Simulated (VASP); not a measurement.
Zr2Si (space group I4/mcm): computed properties

Calculation: r2SCAN meta-GGA, VASP's PBE PAW potentials (set 64) (plane waves; VASP).

```yaml
space_group: I4/mcm (140)
cell: a = b = 6.617 Å, c = 5.308 Å, α = β = γ = 90.00°
volume_per_atom: 19.37 Å³/atom
band gap (over mesh and band path): none (metal, semimetal or under 0.01 eV)
density: 6.02 g/cm³
```

```cif
data_Si2Zr4
_chemical_formula_sum 'Zr4 Si2'
_space_group_name_H-M_alt 'P 1'
_space_group_IT_number 1
_cell_length_a 5.37916
_cell_length_b 5.37916
_cell_length_c 5.37916
_cell_angle_alpha 104.091
_cell_angle_beta 104.091
_cell_angle_gamma 120.870
loop_
_space_group_symop_operation_xyz
  'x, y, z'
loop_
_atom_site_label
_atom_site_type_symbol
_atom_site_fract_x
_atom_site_fract_y
_atom_site_fract_z
_atom_site_occupancy
Zr1 Zr 0.15790 0.65790 0.81580 1
Zr2 Zr 0.84210 0.34210 0.18420 1
Zr3 Zr 0.65790 0.84210 0.50000 1
Zr4 Zr 0.34210 0.15790 0.50000 1
Si1 Si 0.75000 0.75000 0.00000 1
Si2 Si 0.25000 0.25000 0.00000 1
```

The structure comes from a computed database's Zr2Si entry (I4/mcm); how it stands against other phases isn't given here. It was relaxed first. Symmetry was kept, so distortions that lower it aren't found.
